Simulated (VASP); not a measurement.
Consider the following.

```
CELL_PARAMETERS angstrom
      3.31000     0.00000     0.00000
     -1.65500     2.86654     0.00000
      0.00000     0.00000     5.27000
ATOMIC_POSITIONS crystal
  Sc 0.66667 0.33333 0.75000
  Sc 0.33333 0.66667 0.25000
```

All values below come from PBE GGA, VASP's PBE PAW potentials (set 64) (plane waves; VASP). Settings: 480 eV cut-off, 11×11×6 Γ-centred mesh, first-order Methfessel-Paxton smearing of 0.10 eV, potentials Sc_sv.

Q: The ions, cell shape and volume are relaxed. What does this cell relax into?

A: 
```
CELL_PARAMETERS angstrom
      3.31754     0.00000     0.00000
     -1.65877     2.87307     0.00000
      0.00000     0.00000     5.15931
ATOMIC_POSITIONS crystal
  Sc 0.66667 0.33333 0.75000
  Sc 0.33333 0.66667 0.25000
```
Space group P6_3/mmc (194), at a tolerance of 0.03 Å.

Q: How do energy and volume change from the first to the last step?

A: The energy (σ→0) changes by -3.4 meV/atom and the volume by -1.7 %, in 5 ionic steps.

```json
[
 {"step": "1", "E(σ→0) (eV)": "-12.4925", "max force (eV/Å)": "0.000", "pressure (GPa)": "-0.78", "volume (Å³)": "50.00"},
 {"step": "2", "E(σ→0) (eV)": "-12.4981", "max force (eV/Å)": "0.000", "pressure (GPa)": "0.13", "volume (Å³)": "49.12"},
 {"step": "3", "E(σ→0) (eV)": "-12.4984", "max force (eV/Å)": "0.000", "pressure (GPa)": "0.33", "volume (Å³)": "48.94"},
 {"step": "4", "E(σ→0) (eV)": "-12.4992", "max force (eV/Å)": "0.000", "pressure (GPa)": "0.06", "volume (Å³)": "49.17"},
 {"step": "5", "E(σ→0) (eV)": "-12.4992", "max force (eV/Å)": "0.000", "pressure (GPa)": "0.06", "volume (Å³)": "49.18"}
]
```

The compound is Sc in the hcp structure. This run relaxes it. Symmetry was kept, so distortions that lower it aren't found.
